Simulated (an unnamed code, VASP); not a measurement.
**Zr2CN: VASP beside the unnamed code**

Aim: how closely do two programs agree when they are given the same cell, functional and k mesh? The cell is generated by rule, not measured, and may not be a known phase. The cell is taken from a series of runs on this material, whose earlier steps may have relaxed, scaled, displaced or heated it; both programs get it as it stands.

Method: plane waves, with VASP 6.6.1 beside it; PBEsol, in the unnamed code.

The structure was built from a prototype and need not be the compound's stable phase.

### Step 1. The starting structure

The structure is tetragonal, space group P4/mmm (No. 123). Conventional cell: a = 3.263 Å, b = 3.263 Å, c = 4.607 Å, α = 90.00°, β = 90.00°, γ = 90.00°. C has 6 Zr at 2.30 to 2.31 Å nearest. N has 6 Zr at 2.30 to 2.31 Å nearest. Nearest to Zr lie 2 C at 2.30 Å and 4 N at 2.31 Å. Nearest to Zr lie 2 N at 2.30 Å and 4 C at 2.31 Å. Farther neighbours and most contacts between anions are not listed.

### Step 2. VASP: relaxation of cell and atoms, PBEsol

The relaxed volume is the usual yardstick between codes: in a stiff, nearly cubic crystal its relative difference is about their pressure difference at one cell divided by the bulk modulus.

Lines of VASP's logs that name or quote its potential files are left out.

INCAR reads:

```
SYSTEM = Zr2CN
PREC = Accurate
ENCUT = 600
EDIFF = 1E-07
NELM = 120
ISMEAR = 1
SIGMA = 0.2
LREAL = .FALSE.
ALGO = Normal
GGA = PS
NBANDS = 41
LASPH = .TRUE.
LORBIT = 11
LWAVE = .FALSE.
LCHARG = .FALSE.
ISIF = 3
IBRION = 2
NSW = 80
EDIFFG = -0.005
GGA_COMPAT = .FALSE.
NELMIN = 4
KPAR = 2
```

POSCAR reads:

```
Zr2CN
1.0
    4.6140930000      0.0000000000      0.0000000000
    0.0000000000      4.6140930000      0.0000000000
    0.0000000000      0.0000000000      4.6071150000
C N Zr
2 2 4
Direct
    0.5000001084      0.5000001084      0.4999998915
    0.0000000000      0.0000000000      0.4999998915
    0.0000000000      0.5000001084      0.0000000000
    0.5000001084      0.0000000000      0.0000000000
    0.0000000000      0.0000000000      0.0000000000
    0.5000001084      0.5000001084      0.0000000000
    0.5000001084      0.0000000000      0.4999998915
    0.0000000000      0.5000001084      0.4999998915
```

KPOINTS reads:

```
Automatic mesh
0
Gamma
10 10 10
0 0 0
```

PAW data sets: C, N and Zr_sv (PBE family, release 64).

On the command line:

```
> mpirun -np 2 vasp_std
```

Numbers of over 12 decimals in the logs are rounded to 6 here.

Log:

```text
[banner, memory and clock lines left out]
running    2 mpi-ranks, on    1 nodes
 distrk:  each k-point on    1 cores,    2 groups
 distr:  one band on    1 cores,    1 groups

 POSCAR found type information on POSCAR C N Zr
 POSCAR found :  3 types and       8 ions
|                                                                             |
|               ----> ADVICE to this user running VASP <----                  |
|                                                                             |
|     You enforced a specific xc type in the INCAR file but a different       |
|     [... a line on the potential file left out ...]
|     I HOPE YOU KNOW WHAT YOU ARE DOING!                                     |
|                                                                             |

 LDA part: xc-table for (Slater+PW92), standard interpolation
 POSCAR, INCAR and KPOINTS ok, starting setup
 FFT: planning ... GRIDC
 FFT: planning ... GRID_SOFT
 FFT: planning ... GRID
 WAVECAR not read
 entering main loop
       N       E                     dE             d eps       ncg     rms          rms(c)
DAV:   1     0.687044720159E+03    0.68704E+03   -0.39150E+04 10332   0.184E+03
DAV:   2    -0.326270308696E+02   -0.71967E+03   -0.69396E+03 11931   0.491E+02
DAV:   3    -0.944861768178E+02   -0.61859E+02   -0.61004E+02 15897   0.122E+02
DAV:   4    -0.981228943215E+02   -0.36367E+01   -0.36320E+01 15319   0.260E+01
DAV:   5    -0.982419442360E+02   -0.11905E+00   -0.11903E+00 14635   0.461E+00    0.453E+01
DAV:   6    -0.847693825464E+02    0.13473E+02   -0.79504E+01 12097   0.362E+01    0.190E+01
DAV:   7    -0.846693881518E+02    0.99994E-01   -0.64818E+00 14269   0.954E+00    0.115E+01
DAV:   8    -0.846212883719E+02    0.48100E-01   -0.50276E-01 13000   0.361E+00    0.106E+00
DAV:   9    -0.846128311012E+02    0.84573E-02   -0.12873E-01 13930   0.122E+00    0.612E-01
DAV:  10    -0.846130702577E+02   -0.23916E-03   -0.10849E-02 13157   0.629E-01    0.256E-01
DAV:  11    -0.846131693791E+02   -0.99121E-04   -0.88857E-04 14632   0.185E-01    0.553E-02
DAV:  12    -0.846131732903E+02   -0.39112E-05   -0.42570E-05 14176   0.423E-02    0.240E-02
DAV:  13    -0.846131665158E+02    0.67745E-05   -0.50638E-06 14192   0.142E-02    0.361E-03
DAV:  14    -0.846131659423E+02    0.57350E-06   -0.44129E-07 10710   0.352E-03    0.134E-03
DAV:  15    -0.846131657785E+02    0.16380E-06   -0.94863E-08  8408   0.185E-03    0.124E-03
DAV:  16    -0.846131657173E+02    0.61180E-07   -0.28680E-08  8157   0.115E-03
   1 F= -.84613166E+02 E0= -.84613828E+02  d E =-.846132E+02
 curvature:   0.00 expect dE= 0.000E+00 dE for cont linesearch  0.000E+00
 trial: gam= 0.00000 g(F)=  0.365E-41 g(S)=  0.165E-03 ort = 0.000E+00 (trialstep = 0.100E+01)
 search vector abs. value=  0.165E-03
 bond charge predicted
       N       E                     dE             d eps       ncg     rms          rms(c)
DAV:   1    -0.846140682385E+02   -0.90246E-03   -0.40151E-02 10899   0.142E+00    0.442E-01
DAV:   2    -0.846133503420E+02    0.71790E-03   -0.33838E-03 12736   0.361E-01    0.154E-01
DAV:   3    -0.846130710803E+02    0.27926E-03   -0.10200E-03 13881   0.185E-01    0.549E-02
DAV:   4    -0.846130904742E+02   -0.19394E-04   -0.15354E-04 14275   0.409E-02    0.283E-02
DAV:   5    -0.846130994853E+02   -0.90111E-05   -0.22030E-05 15980   0.174E-02    0.127E-02
DAV:   6    -0.846131007640E+02   -0.12787E-05   -0.63095E-06 15893   0.973E-03    0.828E-03
DAV:   7    -0.846131001051E+02    0.65894E-06   -0.29839E-06 15490   0.651E-03    0.136E-03
DAV:   8    -0.846130998274E+02    0.27768E-06   -0.23524E-07  9738   0.214E-03    0.780E-04
DAV:   9    -0.846130996867E+02    0.14075E-06   -0.54637E-08  7117   0.122E-03    0.119E-04
DAV:  10    -0.846130996552E+02    0.31446E-07   -0.17637E-08  6893   0.798E-04
   2 F= -.84613100E+02 E0= -.84613762E+02  d E =0.660621E-04
 trial-energy change:    0.000066  1 .order    0.000066   -0.000165    0.000298
 step:   0.3570(harm=  0.3570)  dis= 0.00000  next Energy=   -84.613195 (dE=-0.295E-04)
 bond charge predicted
       N       E                     dE             d eps       ncg     rms          rms(c)
DAV:   1    -0.846135926637E+02   -0.49298E-03   -0.16608E-02 10523   0.911E-01    0.285E-01
DAV:   2    -0.846132874822E+02    0.30518E-03   -0.13975E-03 12348   0.232E-01    0.990E-02
DAV:   3    -0.846131687139E+02    0.11877E-03   -0.42345E-04 13485   0.119E-01    0.356E-02
DAV:   4    -0.846131814704E+02   -0.12757E-04   -0.63981E-05 14004   0.263E-02    0.182E-02
DAV:   5    -0.846131902566E+02   -0.87862E-05   -0.92693E-06 15990   0.113E-02    0.815E-03
DAV:   6    -0.846131929010E+02   -0.26444E-05   -0.25258E-06 14574   0.620E-03    0.533E-03
DAV:   7    -0.846131948958E+02   -0.19947E-05   -0.12591E-06 13780   0.436E-03    0.892E-04
DAV:   8    -0.846131951273E+02   -0.23156E-06   -0.84041E-08  6495   0.175E-03    0.443E-04
DAV:   9    -0.846131952620E+02   -0.13472E-06   -0.30325E-08  6174   0.112E-03    0.128E-04
DAV:  10    -0.846131952505E+02    0.11517E-07   -0.14848E-08  6016   0.624E-04
   3 F= -.84613195E+02 E0= -.84613858E+02  d E =-.295333E-04
 curvature:  -0.18 expect dE=-0.739E-09 dE for cont linesearch -0.719E-09
 trial: gam= 0.00000 g(F)=  0.312E-42 g(S)=  0.414E-08 ort =-0.816E-06 (trialstep = 0.871E+00)
 search vector abs. value=  0.424E-08
 reached required accuracy - stopping structural energy minimisation
```

Parts of OUTCAR (step 2):

```text
ion  position               nearest neighbor table
   1  0.500  0.500  0.500-   6 2.30   6 2.30   7 2.31   8 2.31   7 2.31   8 2.31
   2  0.000  0.000  0.500-   5 2.30   5 2.30   7 2.31   8 2.31   7 2.31   8 2.31
   3  0.000  0.500  0.000-   8 2.30   8 2.30   5 2.31   6 2.31   6 2.31   5 2.31
   4  0.500  0.000  0.000-   7 2.30   7 2.30   5 2.31   6 2.31   6 2.31   5 2.31
   5  0.000  0.000  0.000-   2 2.30   2 2.30   4 2.31   3 2.31   4 2.31   3 2.31   8 3.26   7 3.26
                             7 3.26   8 3.26   7 3.26   8 3.26   7 3.26   8 3.26   6 3.26   6 3.26
   6  0.500  0.500  0.000-   1 2.30   1 2.30   4 2.31   3 2.31   4 2.31   3 2.31   8 3.26   7 3.26
                             7 3.26   8 3.26   7 3.26   8 3.26   7 3.26   8 3.26   5 3.26   5 3.26
   7  0.500  0.000  0.500-   4 2.30   4 2.30   2 2.31   1 2.31   1 2.31   2 2.31   6 3.26   5 3.26
                             5 3.26   6 3.26   6 3.26   5 3.26   6 3.26   5 3.26   8 3.26   8 3.26
   8  0.000  0.500  0.500-   3 2.30   3 2.30   2 2.31   1 2.31   1 2.31   2 2.31   6 3.26   5 3.26
                             5 3.26   6 3.26   6 3.26   5 3.26   6 3.26   5 3.26   7 3.26   7 3.26

  LATTYP: Found a simple tetragonal cell.
 ALAT       =     4.6140930000
 C/A-ratio  =     0.9984876768

 Subroutine GETGRP returns: Found 16 space group operations
 (whereof 16 operations were pure point group operations)

The static configuration has the point symmetry D_4h.

 Found    126 irreducible k-points:

   k-points           NKPTS =    126   k-points in BZ     NKDIM =    126   number of bands    NBANDS=     41

   dimension x,y,z NGX =    40 NGY =   40 NGZ =   40
   dimension x,y,z NGXF=    80 NGYF=   80 NGZF=   80

   ENCUT  =  600.0 eV  44.10 Ry    6.64 a.u.   9.22  9.22  9.20*2*pi/ulx,y,z

   NELECT =      66.0000    total number of electrons

 k-points in reciprocal lattice and weights: Automatic mesh
   0.00000000  0.00000000  0.00000000       0.001
   0.10000000  0.00000000  0.00000000       0.004
   0.20000000  0.00000000  0.00000000       0.004
   0.30000000  0.00000000  0.00000000       0.004
   0.40000000  0.00000000  0.00000000       0.004
   0.50000000  0.00000000  0.00000000       0.002
   0.10000000  0.10000000  0.00000000       0.004
   0.20000000  0.10000000  0.00000000       0.008
   0.30000000  0.10000000  0.00000000       0.008
[...]
0.50000000  0.40000000  0.50000000       0.004
   0.50000000  0.50000000  0.50000000       0.001

 average (electrostatic) potential at core
       1 -43.1779       2 -43.1779       3 -58.0849       4 -58.0849       5 -72.5555
       6 -72.5555       7 -72.0930       8 -72.0930

 E-fermi :  11.0973

 k-point     1 :       0.0000    0.0000    0.0000
  band No.  band energies     occupation
    ...
     31       9.7619      2.00000
     32      10.3331      2.00000
     33      10.4961      2.00018
     34      11.0075      1.68142
     35      11.0075      1.68142
     36      11.1734      0.40459
     37      11.1734      0.40459
     38      11.1984      0.25380
     39      13.0750     -0.00000
     40      13.1042     -0.00000
    ...

 k-point     2 :       0.1000    0.0000    0.0000
  band No.  band energies     occupation
    ...
     32      10.1004      2.00000
     33      10.3917      2.00001
     34      10.5703      2.00124
     35      10.7204      2.02281
     36      11.0561      1.34055
     37      11.5162     -0.01163
     38      11.6970     -0.00019
     39      13.1320     -0.00000
     40      13.6461     -0.00000
     41      14.8046     -0.00000

 k-point     3 :       0.2000    0.0000    0.0000
  band No.  band energies     occupation
    ...
     32       9.6135      2.00000
     33       9.7633      2.00000
     34      10.7300      2.02616
     35      10.7393      2.02966
     36      10.8545      2.07088
     37      12.1676     -0.00000
     38      12.4140     -0.00000
     39      13.2380     -0.00000
     40      14.3777     -0.00000
     41      14.6592     -0.00000

  Total       -0.0005256     -0.0005256     -0.0003664      0.0000000     -0.0000000      0.0000000
  in kB       -0.0085807     -0.0085807     -0.0059816      0.0000000     -0.0000000      0.0000000
  external PRESSURE =      -0.0077143 kB  Pullay stress =       0.0000000 kB

  energy-cutoff  :      600.00
  volume of cell :       98.15
      direct lattice vectors                 reciprocal lattice vectors
     4.615035600  0.000000000 -0.000000000     0.216683052  0.000000000  0.000000000
     0.000000000  4.615035600  0.000000000    -0.000000000  0.216683052 -0.000000000
     0.000000000  0.000000000  4.608075906     0.000000000 -0.000000000  0.217010314

 POSITION                                       TOTAL-FORCE (eV/Angst)
 -----------------------------------------------------------------------------------
      2.30752      2.30752      2.30404         0.000000      0.000000     -0.000000
      0.00000      0.00000      2.30404         0.000000      0.000000     -0.000000
      0.00000      2.30752      0.00000         0.000000     -0.000000     -0.000000
      2.30752      0.00000     -0.00000         0.000000     -0.000000     -0.000000
      0.00000      0.00000      0.00000         0.000000     -0.000000      0.000000
      2.30752      2.30752      0.00000         0.000000     -0.000000      0.000000
      2.30752      0.00000      2.30404        -0.000000      0.000000      0.000000
      0.00000      2.30752      2.30404         0.000000      0.000000      0.000000
 -----------------------------------------------------------------------------------
    total drift:                               -0.002048     -0.002048      0.001810

  FREE ENERGIE OF THE ION-ELECTRON SYSTEM (eV)
  ---------------------------------------------------
  free  energy   TOTEN  =       -84.6131952505 eV

  energy  without entropy=      -84.6151823506  energy(sigma->0) =      -84.61385762

 reached required accuracy - stopping structural energy minimisation

 total charge
# of ion       s       p       d       tot
------------------------------------------
    1        0.878   1.508   0.000   2.386
    2        0.878   1.508   0.000   2.386
    3        1.233   2.440   0.000   3.673
    4        1.233   2.440   0.000   3.673
    5        2.171   6.039   1.646   9.857
    6        2.171   6.039   1.646   9.857
    7        2.179   6.050   1.687   9.916
    8        2.179   6.050   1.687   9.916
--------------------------------------------------
tot         12.923  32.074   6.667  51.664

[... 3 further parts left out ...]
```

The PAW data sets were made with PBE, which is usual practice but a small mismatch for other functionals. The run keeps the 16 symmetry operations of its start, so it cannot find a distortion of lower symmetry.

(Continued in part 2 of 2.)

[Lines on the potential files, build, host, timing and source positions are cut from VASP's logs without a mark.]

[Logs are printed without paths, hosts, clocks, repeated set-up lines and the standing remarks that a program may print on its own settings, such as how far it seeks lower states.]

[Hosts, paths, dates, database ids (printed as entryN), source tags and the programs' standing remarks are cut or masked in the printed files.]

[VASP runs that did not converge can be left out without a line of their own.]
